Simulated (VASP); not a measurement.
Given:

```
CELL_PARAMETERS angstrom
      0.00000     3.10634     3.10634
      3.10634     0.00000     3.10634
      3.10634     3.10634     0.00000
ATOMIC_POSITIONS crystal
  Pb 0.00000 0.00000 0.00000
  Se 0.50000 0.50000 0.50000
```

Method: PBE GGA, VASP's PBE PAW potentials (set 64) (plane waves; VASP). Run with 400 eV cut-off, 13×13×13 Γ-centred mesh, Gaussian smearing of 0.010 eV, potentials Pb_d Se.

The dielectric response may not be converged in the k-mesh, which misses the L point, where the gap is smallest.

**Question.** The job: PbSe (rock salt), 2 atoms, PBE, DFPT for ε, Born charges and Γ modes, 400 eV, 13×13×13 Γ-centred mesh. Roughly how much core time does it take on a busy server core?

**Answer.** About 30 core-minutes (one run on a shared machine, a rough figure). It had 84 irreducible k-points, 14 bands, up to 1104 plane waves and 171 electronic steps.

The compound is PbSe in the rock salt structure. It was relaxed first.
